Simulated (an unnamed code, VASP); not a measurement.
# K2IClO6: VASP beside the unnamed code

One calculation is typed for both programs; each brings its own data sets and cutoff. How far apart do they land? The cell is invented: As first built, before any earlier steps moved the atoms: Cl for half of the I in the KIO3 structure of space group R3c. It may not be a known or stable phase. The structure shown is the end of the unnamed-code relaxation below.

Program: the unnamed code. Level of theory: plane waves, with VASP 6.6.1 beside it; single point at PBE. Results are calculated unless marked as measured.

## 1. Set-up

It takes space group R3 (No. 146, trigonal). Conventional cell: a = 6.172 Å, b = 6.172 Å, c = 18.324 Å, α = 90.00°, β = 90.00°, γ = 120.00°. Nearest to K lie 6 O at 2.78 to 2.97 Å. Nearest to K lie 6 O at 2.79 to 3.03 Å. Nearest to Cl lie 3 O at 1.52 Å. Nearest to I lie 3 O at 1.82 Å. Nearest to O lie 1 Cl at 1.52 Å and 2 K at 2.97 to 3.03 Å. O has 1 I at 1.82 Å and 2 K at 2.78 to 2.79 Å nearest. It derives from KIO3. As first built, before any earlier steps moved the atoms: Cl for half of the I in the KIO3 structure of space group R3c. Farther neighbours and most contacts between anions are not listed.

## 2. The unnamed code: relaxation, PBE

The unnamed code runs on its default PAW (the set named soft_2) files.

This run makes the geometry at which the two programs are then compared.

Input file input.yaml:

```yaml
crystal:
  lattice:
    - [3.0773590667, 1.7767140855, 5.0330760904]
    - [-3.0773590667, 1.7767140855, 5.0330760904]
    - [0.0, -3.5534281711, 5.0330760904]
  atoms:
    - { symbol: K, position: [0.24579014, 0.24579014, 0.24579014] }
    - { symbol: K, position: [0.74579014, 0.74579014, 0.74579014] }
    - { symbol: Cl, position: [0.99590327, 0.99590327, 0.99590327] }
    - { symbol: I, position: [0.49590327, 0.49590327, 0.49590327] }
    - { symbol: O, position: [0.22718776, 0.74006483, 0.85343315] }
    - { symbol: O, position: [0.85343315, 0.22718776, 0.74006483] }
    - { symbol: O, position: [0.74006483, 0.85343315, 0.22718776] }
    - { symbol: O, position: [0.72718776, 0.35343315, 0.24006483] }
    - { symbol: O, position: [0.24006483, 0.72718776, 0.35343315] }
    - { symbol: O, position: [0.35343315, 0.24006483, 0.72718776] }
kpoints:
  mp_grid: { grid: [4, 4, 4] }
scf:
  occupations: { method: gaussian, width: 0.03 }
hamiltonian:
  xc: pbe
output:
  forces: true
  stress: true
relax:
  f_tol: 0.02
  max_steps: 60
  cell: {}
```

The run is started by

```sh
$ dft run input.yaml --threads 2 --pin off --max-ram 4096MiB --backend cpu --events-out ev --progress --plain --runs-dir out
```

Numbers of over 12 decimals in the logs are rounded to 6 here.

The program printed:

```text
Engine: dft, aarch64-unknown-linux-gnu
Pseudopotentials: kind: paw
Pseudopotential: K, paw, valence charge 9, recommended cutoff 420 eV (normal), K.paw
Pseudopotential: Cl, paw, valence charge 7, recommended cutoff 420 eV (normal), Cl.paw
Pseudopotential: I, paw, valence charge 17, recommended cutoff 420 eV (normal), I.paw
Pseudopotential: O, paw, valence charge 6, recommended cutoff 420 eV (normal), O.paw
Functional definition: PBE
  parameter kappa = 0.804
  parameter beta = 0.066725
  exchange = pbe_x(kappa = kappa, mu = beta*pi^2/3)
  correlation = pbe_c(beta = beta)
Crystal: 10 atoms, lattice volume = 165.113 Å³
Basis set: ecut = 420 eV, 3227 PW (Γ), exchange–correlation on 90×90×90 points (8 copies of the dense FFT grid, shifted against one another)
Bands: 49, of which v1, the nominal top of the filled ones, is band 39 counted from 1 (38 counted from 0)
Symmetry: 3 space group operations
Space group: R3 (ITA 146), of the structure as read, at distance tolerance 5.5e-5 Å
k-points: 14 of 64 (time reversal used)
Non-local potential: K, projectors of the file, l = 0: 3, l = 1: 2, l = 2: 2
Non-local potential: Cl, projectors of the file, l = 0: 2, l = 1: 2, l = 2: 2
Non-local potential: I, projectors of the file, l = 0: 2, l = 1: 2, l = 2: 2, l = 3: 2
Non-local potential: O, projectors of the file, l = 0: 2, l = 1: 2, l = 2: 1
PAW form: soft (Blöchl's): semilocal exchange-correlation on the pseudo side does not see the compensation charge
PAW one-centre angular grid: K, 110 points (default); XC on 64 Gauss nodes
PAW one-centre angular grid: Cl, 110 points (default); XC on 64 Gauss nodes
PAW one-centre angular grid: I, 590 points (default); XC on 64 Gauss nodes
PAW one-centre angular grid: O, 110 points (default); XC on 64 Gauss nodes
Initial density: superposition of atomic densities (neutral atoms: chi_scale 0, normalization atom), corrected by the library's trained network
Initial wavefunctions: pseudopotential atomic-orbital guess
Functional: x = pbe(κ = 0.804, μ = 0.219515), c = pbe(β = 0.066725)
SCF iter   1: F=—  HF=-15063.088807 eV  |F-HF|=—  |Δ(HF+E_count)|=         —  Δρ=4.61e-3  dr2=2.22e-2  ethr=1.77e-3  ⟨swp⟩=9.1  Hψ=3621  notcnv=0  defer=10
preconditioner: auto → Resta (q_TF=auto, 2.408 Å⁻¹)  ε∞=3.8  [insulator: Δε(μ)=1.893 eV  Ē_g=13.735 eV  σ=0.030 eV  W_gap=1.00  n_scr=50 (ndim 8)  ℏωp=23.1 eV  f_vac=0.068  D(μ)=0.00/eV (n_scr^D=0)  ε∞_Penn≈3.8]
SCF iter   2: F=—  HF=-15063.085000 eV  |F-HF|=—  |Δ(HF+E_count)|=   3.81e-3  Δρ=2.35e-3  dr2=4.90e-3  ethr=2.84e-5  ⟨swp⟩=3.0  Hψ=1465  notcnv=0  defer=54
SCF iter   3: F=—  HF=-15063.085032 eV  |F-HF|=—  |Δ(HF+E_count)|=   3.12e-5  Δρ=9.92e-4  dr2=2.00e-3  ethr=6.28e-6  ⟨swp⟩=2.1  Hψ=1008  notcnv=0  defer=54
SCF iter   4: F=—  HF=-15063.084764 eV  |F-HF|=—  |Δ(HF+E_count)|=   2.67e-4  Δρ=2.84e-4  dr2=1.25e-4  ethr=2.56e-6  ⟨swp⟩=2.0  Hψ=839  notcnv=0  defer=54
SCF iter   5: F=—  HF=-15063.084784 eV  |F-HF|=—  |Δ(HF+E_count)|=   1.98e-5  Δρ=9.37e-5  dr2=1.84e-5  ethr=1.60e-7  ⟨swp⟩=2.0  Hψ=910  notcnv=0  defer=54
SCF iter   6: F=—  HF=-15063.084901 eV  |F-HF|=—  |Δ(HF+E_count)|=   1.17e-4  Δρ=2.06e-5  dr2=8.92e-7  ethr=2.36e-8  ⟨swp⟩=2.1  Hψ=992  notcnv=0  defer=54
SCF iter   7: F=—  HF=-15063.084902 eV  |F-HF|=—  |Δ(HF+E_count)|=   6.20e-7  Δρ=1.01e-5  dr2=1.39e-7  ethr=1.14e-9  ⟨swp⟩=2.1  Hψ=1049  notcnv=0  defer=54
SCF iter   8: F=-15063.084902 eV  HF=-15063.084902 eV  |F-HF|=3.19e-8  |Δ(HF+E_count)|=   2.32e-8  Δρ=5.87e-6  dr2=4.72e-8  ethr=1.28e-10  ⟨swp⟩=5.0  Hψ=2391  notcnv=0
SCF 1 converged in 8 iterations: F = -15063.084902 eV  dr2 = 4.72e-8
  greatest PAW one-centre occupation: 0.999 electrons in one spin orbital (limit 2), on the I atom at site 3 (counted from 0), in its partial waves of l = 2
relax step   1: F+E_penalty+E_count = -15063.08490169 eV  Δ(F+E_penalty+E_count) = +0.000e0 eV  max|allowed force component| = 6.575e0 eV/Å  Δτ_max = 0.0000 Å  P = -0.855 GPa  Ω = 165.113 Å³  (8 SCF iters, dr2 threshold 1.00e-7 eV, accepted)
[...]
relax step  34: F+E_penalty+E_count = -15065.67813323 eV  Δ(F+E_penalty+E_count) = -3.105e-3 eV  max|allowed force component| = 1.252e-2 eV/Å  Δτ_max = 0.0000 Å  P = +0.024 GPa  Ω = 200.802 Å³  stress off target by 9.10e-2 GPa  SCF on the basis re-selected at this cell (its energy is not comparable with the rows above)  (7 SCF iters)
[...]
relax step  35: F+E_penalty+E_count = -15065.67657804 eV  Δ(F+E_penalty+E_count) = +1.555e-3 eV  max|allowed force component| = 5.644e-3 eV/Å  Δτ_max = 0.0078 Å  P = -0.005 GPa  Ω = 201.494 Å³  energy of the carried Pulay correction = -1.810e-3 eV  (7 SCF iters, dr2 threshold 2.07e-8 eV, accepted)
[...]
relax step  36: F+E_penalty+E_count = -15065.67846611 eV  Δ(F+E_penalty+E_count) = -1.888e-3 eV  max|allowed force component| = 5.551e-3 eV/Å  Δτ_max = 0.0000 Å  P = +0.000 GPa  Ω = 201.494 Å³  stress off target by 3.09e-2 GPa  SCF on the basis re-selected at this cell (its energy is not comparable with the rows above)  (6 SCF iters)
basis re-selected at this cell: Δ(F+E_penalty+E_count) = -1.888e-3 eV, ΔP = +0.005 GPa vs the last step (what re-selecting the basis moved, of the pressure what is left beyond the Pulay correction that the steps carried, after the strain that the cell walked since its last selection, with what the two solves' SCF thresholds leave and, on support functions, any second-order correction that the steps lacked; it is no m [...]
SCF converged after 6 iterations
Free energy (F): -15065.678466 eV
Harris-Foulkes:  -15065.678466 eV  (|F-HF|=1.13e-10)
Internal energy: -15065.678466 eV  (E = F + TS)
E sigma→0 (E₀):  -15065.678466 eV
Fermi energy:    4.428448 eV
--- Per-component energies (eV) ---
  E_band       = -894.266174
  E_kinetic    = 1911.679572
  E_local      = -6873.256369  (includes V_loc(G=0)·N_el)
  E_nonlocal   = 252.212430
  E_hartree    = 2821.112937
  E_xc         = -946.974932
  E_vxc        = -1143.561705  (∫ρ·V_xc dr)
  E_paw        = -7986.074144  (= ΣΔE_a)
  E_vpaw       = -683.580403  (= ΣTr[D̂ρ^β])
  E_aug_tail   = 0.014511  (compensation charges beyond the density's cutoff)
  E_ewald      = -4244.392470
  E_smearing   = -0.000000  (= −TS)
  E_closure    = -0.000000  (closes the sum)
  Σ components = -15065.678466   (vs F -15065.678466, Δ=0.00e0)
--- Forces (eV/Å), atoms counted from 1 ---
  atom   1  K     -0.00000000    -0.00000000     0.00490648
  atom   2  K     -0.00000000    -0.00000000     0.00128735
  atom   3  Cl     0.00000000    -0.00000000     0.00237922
  atom   4  I      0.00000000     0.00000000    -0.00545890
  atom   5  O     -0.00523093    -0.00204099    -0.00440183
  atom   6  O      0.00438301    -0.00350963    -0.00440183
  atom   7  O      0.00084792     0.00555061    -0.00440183
  atom   8  O     -0.00131705     0.00089942     0.00336396
  atom   9  O     -0.00012039    -0.00159031     0.00336396
  atom  10  O      0.00143744     0.00069089     0.00336396
  max |Σ_I F_I| component: 5.37e-7 eV/Å
--- Stress (GPa, compression-positive) ---
       -0.015185       0.000000       0.000000
       -0.000000      -0.015185      -0.000000
        0.000000      -0.000000       0.030879
  P = ⅓ Tr σ = 0.0002 GPa (0.002 kbar)
--- Relaxed structure (30 steps of the walk, 28 accepted, 6 SCFs on fresh bases) ---
  F+E_penalty+E_count = -15065.67846611 eV   max|allowed force component| = 5.551e-3 eV/Å   (the final SCF, on the basis selected at the relaxed cell)
  cell:  # Å, volume = 201.4943 Å³
    - [3.085971, 1.781686, 6.107853]
    - [-3.085971, 1.781686, 6.107853]
    - [-1.6278720318781766e-18, -3.563372, 6.107853]
  atoms:
    - { symbol: K, position: [0.220411, 0.220411, 0.220411] }
    - { symbol: K, position: [0.726958, 0.726958, 0.726958] }
    - { symbol: Cl, position: [0.979738, 0.979738, 0.979738] }
    - { symbol: I, position: [0.494666, 0.494666, 0.494666] }
    - { symbol: O, position: [0.203072, 0.760708, 0.883261] }
    - { symbol: O, position: [0.883261, 0.203072, 0.760708] }
    - { symbol: O, position: [0.760708, 0.883261, 0.203072] }
    - { symbol: O, position: [0.745025, 0.388916, 0.222003] }
    - { symbol: O, position: [0.222003, 0.745025, 0.388916] }
    - { symbol: O, position: [0.388916, 0.222003, 0.745025] }
```

Elapsed: 2.9 min, on 2 threads of Arm Neoverse V2, shared host; peak memory 0.48 GiB.

In the SCF lines HF is the Harris–Foulkes energy and dr2 the Hartree energy of the density residual, in eV; the loop may stop once dr2 is under the threshold and the program's other checks hold. Hψ counts applications of the Hamiltonian.

## 3. VASP: single point, PBE

The same cell, functional, mesh and smearing now go to VASP, with its own data sets and cutoff.

Lines of VASP's logs that name or quote its potential files are left out.

Input file INCAR:

```
SYSTEM = K2IClO6
PREC = Accurate
ENCUT = 520
EDIFF = 1E-06
NELM = 100
ISMEAR = 0
SIGMA = 0.03
LREAL = .FALSE.
ALGO = Normal
GGA = PE
NBANDS = 44
LORBIT = 11
LWAVE = .FALSE.
LCHARG = .FALSE.
KPAR = 4
ISIF = 2
```

Input file POSCAR:

```
K2IClO6
1.0
    3.0859708952      1.7816861270      6.1078527753
   -3.0859708952      1.7816861270      6.1078527753
    0.0000000000     -3.5633722541      6.1078527753
K Cl I O
2 1 1 6
Direct
    0.2204106286      0.2204106286      0.2204106286
    0.7269581765      0.7269581765      0.7269581765
    0.9797382062      0.9797382062      0.9797382062
    0.4946660588      0.4946660588      0.4946660588
    0.2030716701      0.7607077046      0.8832610166
    0.8832610166      0.2030716701      0.7607077046
    0.7607077046      0.8832610166      0.2030716701
    0.7450252622      0.3889164249      0.2220031515
    0.2220031515      0.7450252622      0.3889164249
    0.3889164249      0.2220031515      0.7450252622
```

Input file KPOINTS:

```
Automatic mesh
0
Gamma
4 4 4
0 0 0
```

The projector-augmented-wave data sets are K_sv, Cl, I and O (PBE family, release 64).

The run is started by

```sh
$ mpirun -np 4 vasp_std
```

The program printed:

```text
[banner, memory and clock lines left out]
running    4 mpi-ranks, on    1 nodes
 distrk:  each k-point on    1 cores,    4 groups
 distr:  one band on    1 cores,    1 groups

 POSCAR found type information on POSCAR K ClI O
 POSCAR found :  4 types and      10 ions
 LDA part: xc-table for (Slater+PW92), standard interpolation
 POSCAR, INCAR and KPOINTS ok, starting setup
 FFT: planning ... GRIDC
 FFT: planning ... GRID_SOFT
 FFT: planning ... GRID
 WAVECAR not read
 entering main loop
       N       E                     dE             d eps       ncg     rms          rms(c)
DAV:   1     0.542442066855E+03    0.54244E+03   -0.33251E+04  1232   0.139E+03
DAV:   2    -0.946255899472E+01   -0.55190E+03   -0.53934E+03  1576   0.359E+02
DAV:   3    -0.541565254717E+02   -0.44694E+02   -0.44451E+02  1784   0.101E+02
DAV:   4    -0.552008395120E+02   -0.10443E+01   -0.10417E+01  1768   0.148E+01
DAV:   5    -0.552620640493E+02   -0.61225E-01   -0.61206E-01  1940   0.235E+00    0.521E+01
DAV:   6    -0.433105855217E+02    0.11951E+02   -0.50026E+01  1420   0.336E+01    0.209E+01
DAV:   7    -0.433381786403E+02   -0.27593E-01   -0.52830E+00  1556   0.108E+01    0.212E+01
DAV:   8    -0.433148634520E+02    0.23315E-01   -0.22243E-01  1632   0.231E+00    0.147E+01
DAV:   9    -0.433017765973E+02    0.13087E-01   -0.12963E-01  1480   0.189E+00    0.252E+00
DAV:  10    -0.432986206624E+02    0.31559E-02   -0.20921E-02  1432   0.705E-01    0.187E+00
DAV:  11    -0.432989345158E+02   -0.31385E-03   -0.28687E-03  1804   0.228E-01    0.114E+00
DAV:  12    -0.432990723621E+02   -0.13785E-03   -0.44994E-04  1640   0.128E-01    0.513E-01
DAV:  13    -0.432990514409E+02    0.20921E-04   -0.61044E-04  1460   0.124E-01    0.192E-01
DAV:  14    -0.432990544170E+02   -0.29761E-05   -0.38311E-05  1596   0.306E-02    0.138E-01
DAV:  15    -0.432990578999E+02   -0.34829E-05   -0.78941E-06  1472   0.152E-02    0.671E-02
DAV:  16    -0.432990617849E+02   -0.38850E-05   -0.93660E-06  1336   0.190E-02    0.308E-02
DAV:  17    -0.432990616597E+02    0.12522E-06   -0.13377E-06  1104   0.622E-03
   1 F= -.43299062E+02 E0= -.43299062E+02  d E =-.861303E-21
```

(Part 1 of 2 ends here.)

[Lines on the potential files, build, host, timing and source positions are cut from VASP's logs without a mark.]

[Logs are printed without paths, hosts, clocks, repeated set-up lines and the standing remarks that a program may print on its own settings, such as how far it seeks lower states.]

[Hosts, paths, dates, database ids (printed as entryN), source tags and the programs' standing remarks are cut or masked in the printed files.]
